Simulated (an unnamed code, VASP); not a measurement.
# Ti35Fe: VASP beside the unnamed code

Aim: how closely do two programs agree when they are given the same cell, functional and k mesh? The structure shown is the end of the VASP relaxation below.

Method: plane waves, with VASP 6.6.1 beside it; single point at PBEsol, in the unnamed code.

In doubt: too few empty bands were carried, so the values of those runs are not to be relied on.

**1. The structure**

The cell holds 36 atoms: 1 Fe and 35 Ti. Its edges and angles: a = 8.664 Å, b = 8.664 Å, c = 9.159 Å, α = 90.0°, β = 90.0°, γ = 120.0°. It derives from Ti. Nearest the centre at fractional (0.000, 0.000, 0.000): Fe1 at 0.00 Å, Ti23 at 2.78 Å, Ti35 at 2.78 Å, Ti24 at 2.78 Å, Ti19 at 2.78 Å, Ti36 at 2.78 Å, Ti20 at 2.78 Å, Ti17 at 2.85 Å.

**2. VASP: relaxation, PBEsol**

This run makes the geometry at which the two programs are then compared.

Lines of VASP's logs that name or quote its potential files are left out.

INCAR

```
SYSTEM = Ti35Fe
PREC = Normal
ENCUT = 300
EDIFF = 1E-05
NELM = 120
ISMEAR = 1
SIGMA = 0.2
LREAL = Auto
ALGO = Fast
GGA = PS
NBANDS = 104
ISPIN = 2
MAGMOM = 0.6 0 0 0 0 0 0 0 0 0 0 0 0 0 0 0 0 0 0 0 0 0 0.6 0.6 0 0 0 0 0 0 0 0 0 0 0 0.6
LASPH = .TRUE.
LMAXMIX = 4
LORBIT = 11
LWAVE = .FALSE.
LCHARG = .TRUE.
KPAR = 4
NCORE = 2
IBRION = 2
NSW = 50
ISIF = 2
EDIFFG = -0.03
POTIM = 0.4
MAXMIX = 40
ISYM = 2
```

POSCAR

```
Ti35Fe
1.0
    8.6637890982      0.0000000000      0.0000000000
   -4.3318945491      7.5030614523      0.0000000000
    0.0000000000      0.0000000000      9.1594245264
Fe Ti
1 35
Direct
    0.0000000000      0.0000000000      0.0000000000
    0.0000000000      0.0000000000      0.5000000000
    0.0000000000      0.3333333300      0.0000000000
    0.0000000000      0.3333333300      0.5000000000
    0.0000000000      0.6666666700      0.0000000000
    0.0000000000      0.6666666700      0.5000000000
    0.3333333300      0.0000000000      0.0000000000
    0.3333333300      0.0000000000      0.5000000000
    0.3333333300      0.3333333300      0.0000000000
    0.3333333300      0.3333333300      0.5000000000
    0.3333333300      0.6666666700      0.0000000000
    0.3333333300      0.6666666700      0.5000000000
    0.6666666700      0.0000000000      0.0000000000
    0.6666666700      0.0000000000      0.5000000000
    0.6666666700      0.3333333300      0.0000000000
    0.6666666700      0.3333333300      0.5000000000
    0.6666666700      0.6666666700      0.0000000000
    0.6666666700      0.6666666700      0.5000000000
    0.1111111100      0.2222222200      0.2500000000
    0.1111111100      0.2222222200      0.7500000000
    0.1111111100      0.5555555600      0.2500000000
    0.1111111100      0.5555555600      0.7500000000
    0.1111111100      0.8888888900      0.2500000000
    0.1111111100      0.8888888900      0.7500000000
    0.4444444400      0.2222222200      0.2500000000
    0.4444444400      0.2222222200      0.7500000000
    0.4444444400      0.5555555600      0.2500000000
    0.4444444400      0.5555555600      0.7500000000
    0.4444444400      0.8888888900      0.2500000000
    0.4444444400      0.8888888900      0.7500000000
    0.7777777800      0.2222222200      0.2500000000
    0.7777777800      0.2222222200      0.7500000000
    0.7777777800      0.5555555600      0.2500000000
    0.7777777800      0.5555555600      0.7500000000
    0.7777777800      0.8888888900      0.2500000000
    0.7777777800      0.8888888900      0.7500000000
```

KPOINTS

```
Automatic mesh
0
Gamma
5 5 4
0 0 0
```

PAW data sets: Fe and Ti (PBE family, release 64).

Started as:

```bash
$ mpirun -np 8 vasp_std
```

Numbers of over 12 decimals in the logs are rounded to 6 here.

Log:

```text
[banner, memory and clock lines left out]
running    8 mpi-ranks, on    1 nodes
[...]
|                                                                             |
|               ----> ADVICE to this user running VASP <----                  |
|                                                                             |
|     You enforced a specific xc type in the INCAR file but a different       |
|     [... a line on the potential file left out ...]
|     I HOPE YOU KNOW WHAT YOU ARE DOING!                                     |
|                                                                             |

 LDA part: xc-table for (Slater+PW92), standard interpolation
 POSCAR, INCAR and KPOINTS ok, starting setup
[...]
entering main loop
       N       E                     dE             d eps       ncg     rms          rms(c)
DAV:   1     0.442552235950E+03    0.44255E+03   -0.32932E+04 21216   0.806E+02
DAV:   2    -0.240580671213E+03   -0.68313E+03   -0.65371E+03 21216   0.223E+02
DAV:   3    -0.332234332511E+03   -0.91654E+02   -0.84516E+02 32536   0.728E+01
DAV:   4    -0.339182656624E+03   -0.69483E+01   -0.66626E+01 32304   0.227E+01
[...]
RMM:  42    -0.298230220838E+03    0.18104E-04   -0.77619E-05 20449   0.195E-02    0.373E-02
RMM:  43    -0.298230217432E+03    0.34062E-05   -0.10787E-04 23785   0.236E-02    0.244E-02
RMM:  44    -0.298230220359E+03   -0.29273E-05   -0.83098E-06 12749   0.996E-03
   1 F= -.29823022E+03 E0= -.29824987E+03  d E =-.298230E+03  mag=    -3.3759
[... from here on, the cycles between the ionic steps are left out ...]
   2 F= -.29828021E+03 E0= -.29829983E+03  d E =-.499890E-01  mag=    -3.3568
   3 F= -.29833904E+03 E0= -.29835669E+03  d E =-.108822E+00  mag=    -3.2763
   4 F= -.29834062E+03 E0= -.29835768E+03  d E =-.110397E+00  mag=    -3.2629
   5 F= -.29834634E+03 E0= -.29836326E+03  d E =-.572282E-02  mag=    -3.2472
   6 F= -.29834869E+03 E0= -.29836546E+03  d E =-.807390E-02  mag=    -3.2333
   7 F= -.29834873E+03 E0= -.29836548E+03  d E =-.811381E-02  mag=    -3.2311
   8 F= -.29834950E+03 E0= -.29836631E+03  d E =-.764201E-03  mag=    -3.2260
 trial-energy change:   -0.000764  1 .order   -0.000749   -0.001038   -0.000460
 step:   3.4505(harm=  3.4505)  dis= 0.00440  next Energy=  -298.349664 (dE=-0.933E-03)
 reached required accuracy - stopping structural energy minimisation
```

Parts of OUTCAR (step 2):

```text
  Total       -4.7847000     -4.7842046     -5.9655998     -0.0002368     -0.0000388     -0.0000907
  in kB      -12.8751037    -12.8737704    -16.0527755     -0.0006372     -0.0001044     -0.0002440
  external PRESSURE =     -13.9338832 kB  Pullay stress =       0.0000000 kB

 POSITION                                       TOTAL-FORCE (eV/Angst)
 -----------------------------------------------------------------------------------
     -4.33189      7.50306      0.00001        -0.000145      0.000148      0.000086
     -4.33189      7.50305      4.57970        -0.000136     -0.000211     -0.000115
      7.20836      2.44978      0.00001        -0.008594      0.000055     -0.000135
     -1.43131      2.50399      4.57970         0.002544      0.012786      0.000157
      5.72574      5.01774      0.00001        -0.003981     -0.007790     -0.000276
     -2.87903      5.01155      4.57970         0.012052     -0.004290      0.000270
      2.84929      0.03553      0.00001         0.004422      0.007753      0.000031
     -1.44773      7.49060      4.57970         0.009270     -0.008181     -0.000035
      1.45543      2.44977      0.00001         0.008537      0.000087      0.000123
      1.43130      2.50399      4.57970        -0.002354      0.012563     -0.000100
     -0.00001      5.00206      0.00000        -0.000054     -0.000414     -0.000128
     -0.00000      5.00205      4.57971        -0.000092     -0.000421      0.000122
      5.81449      0.03554      0.00001        -0.004054      0.007627     -0.000052
      1.44772      7.49060      4.57971        -0.009155     -0.008457      0.000051
[...]
-----------------------------------------------------------------------------------
    total drift:                                0.000177     -0.000124     -0.000026

  FREE ENERGIE OF THE ION-ELECTRON SYSTEM (eV)
  ---------------------------------------------------
  free  energy   TOTEN  =      -298.3494956871 eV

  energy  without entropy=     -298.3999345601  energy(sigma->0) =     -298.36630864

 reached required accuracy - stopping structural energy minimisation

 magnetization (x)
# of ion       s       p       d       tot
------------------------------------------
    1       -0.017  -0.015  -2.229  -2.260
    2        0.000  -0.004  -0.008  -0.011
    3        0.000  -0.002  -0.054  -0.056
    4       -0.001  -0.004  -0.037  -0.042
    5        0.000  -0.002  -0.054  -0.056
    6       -0.001  -0.004  -0.037  -0.042
    7        0.000  -0.002  -0.054  -0.056
    8       -0.001  -0.004  -0.037  -0.042
    9        0.000  -0.002  -0.054  -0.056
   10       -0.001  -0.004  -0.037  -0.042
   11        0.000   0.001   0.039   0.040
   12        0.001   0.000   0.016   0.017
   13        0.000  -0.002  -0.054  -0.056
[...]
--------------------------------------------------
tot         -0.016  -0.105  -3.020  -3.141

[... 1 further part left out ...]
```

The data set Ti keeps the semicore shell frozen, which is cheaper and a little less accurate.

(Part 1 of 2 ends here.)

[Lines on the potential files, build, host, timing and source positions are cut from VASP's logs without a mark.]

[Logs are printed without paths, hosts, clocks, repeated set-up lines and the standing remarks that a program may print on its own settings, such as how far it seeks lower states.]

[Hosts, paths, dates, database ids (printed as entryN), source tags and the programs' standing remarks are cut or masked in the printed files.]
